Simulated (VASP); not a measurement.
VASP runs on MnF2 (space group P4_2/mnm) share one base input (PBEsol GGA + U (Dudarev), plane waves, VASP's PBE PAW potentials (set 64)) and change the settings named in each case.

File KPOINTS:
```
Automatic mesh
0
Gamma
5 5 7
0 0 0
```

**POSCAR**
```
MnF2
1
    4.8730600000     0.0000000000     0.0000000000
    0.0000000000     4.8730600000     0.0000000000
    0.0000000000     0.0000000000     3.3104300000
Mn F
2 4
Direct
  0.5000000000   0.5000000000   0.5000000000
  0.0000000000   0.0000000000   0.0000000000
  0.6951700000   0.6951700000   0.0000000000
  0.3048300000   0.3048300000   0.0000000000
  0.8048300000   0.1951700000   0.5000000000
  0.1951700000   0.8048300000   0.5000000000
```

### INCAR
```
# general
SYSTEM   = MnF2
PREC     = Accurate
ENCUT    = 400
LREAL    = .FALSE.   # projection in real space or not
LASPH    = .TRUE.   # aspherical one-centre terms

# electronic loop
EDIFF    = 1E-6   # SCF stop (eV)
NELM     = 100   # most electronic steps
ALGO     = Normal
LMAXMIX  = 4   # l cut-off of mixed one-centre charges

# smearing
ISMEAR   = 0   # Gaussian
SIGMA    = 0.05   # width (eV)

# functional
GGA      = PS   # PBEsol

# spin
ISPIN    = 2   # spin-polarised

# DFT+U
LDAU     = .TRUE.
LDAUTYPE = 2   # Dudarev
LDAUL    = 2 -1
LDAUU    = 3.9 0
LDAUJ    = 0 0

# ions
ISIF     = 2   # forces and stress, cell fixed

# output
LWAVE    = .FALSE.
LCHARG   = .FALSE.
LORBIT   = 11
```

POTCAR, in this order: Mn_pv F (PBE.64 set). Program: vasp_std. The INCAR's line for the spin-polarised start is left out here.

```
change                                                                                                                                                                                                              E (eV/atom)     P (GPa)  largest force (eV/Å)  gap on the mesh (eV)
------------------------------------------------------------------------------------------------------------------------------------------------------------------------------------------------------------------  -----------  ----------  --------------------  --------------------
base run                                                                                                                                                                                                                -6.5336       -9.14                 0.011                  2.22
GGA = PE, LDAU removed, LDAUJ removed, LDAUL removed, LDAUTYPE removed, LDAUU removed, KPOINTS 3×3×4 Γ-centred mesh                                                                                                     -6.5605       -5.88                 0.029                  1.11
GGA = PE, LDAU removed, LDAUJ removed, LDAUL removed, LDAUTYPE removed, LDAUU removed, KPOINTS 3×3×5 Γ-centred mesh                                                                                                     -6.5589       -6.01                 0.029                  1.11
GGA = PE, LDAU removed, LDAUJ removed, LDAUL removed, LDAUTYPE removed, LDAUU removed, KPOINTS 4×4×6 Γ-centred mesh                                                                                                     -6.5600       -5.93                 0.029                  1.11
GGA = PE, LDAU removed, LDAUJ removed, LDAUL removed, LDAUTYPE removed, LDAUU removed, KPOINTS 3×3×4 Γ-centred mesh                                                                                                     -6.5605       -5.88                 0.029                  1.11
GGA = PE, LDAU removed, LDAUJ removed, LDAUL removed, LDAUTYPE removed, LDAUU removed, KPOINTS 3×3×5 Γ-centred mesh                                                                                                     -6.5589       -6.01                 0.029                  1.11
GGA = PE, LDAU removed, LDAUJ removed, LDAUL removed, LDAUTYPE removed, LDAUU removed, KPOINTS 4×4×6 Γ-centred mesh                                                                                                     -6.5600       -5.93                 0.029                  1.11
AEXX = 0.25, GGA = PE, HFSCREEN = 0.2, ISYM = 3, IVDW = 12, LDAU removed, LDAUJ removed, LDAUL removed, LDAUTYPE removed, LDAUU removed, LHFCALC = .TRUE., PRECFOCK = Fast, KPOINTS 3×3×5 Γ-centred mesh (refused)            -           -                     -                     -
KPOINTS 1×1×1 Γ-centred mesh                                                                                                                                                                                            -6.0852       -4.61                 0.264                     -
KPOINTS 1×1×2 Γ-centred mesh                                                                                                                                                                                         (withheld)  (withheld)            (withheld)            (withheld)
KPOINTS 2×2×3 Γ-centred mesh                                                                                                                                                                                            -6.5308       -9.20                 0.010                  2.22
KPOINTS 3×3×4 Γ-centred mesh                                                                                                                                                                                            -6.5341       -9.11                 0.011                  2.22
KPOINTS 3×3×5 Γ-centred mesh                                                                                                                                                                                            -6.5325       -9.24                 0.010                  2.22
```

Complete the blanks.

- KPOINTS 1×1×2 Γ-centred mesh, E (eV/atom): -6.4741
- KPOINTS 1×1×2 Γ-centred mesh, P (GPa): -9.51
- KPOINTS 1×1×2 Γ-centred mesh, largest force (eV/Å): 0.105
- KPOINTS 1×1×2 Γ-centred mesh, gap on the mesh (eV): 2.23

Energies of different potentials or functionals have different zeros. At this cut-off the stress carries a Pulay error, which pulls relaxed volumes low. The run has a spin-polarised start. Other spin orders were not tried in this run. The base run ended ferromagnetic (10 μB per cell), whereas real MnF2 orders antiferromagnetically.

The structure comes from a computed database's MnF2 entry; how it stands against other phases isn't given here. The cell was not relaxed at this level.
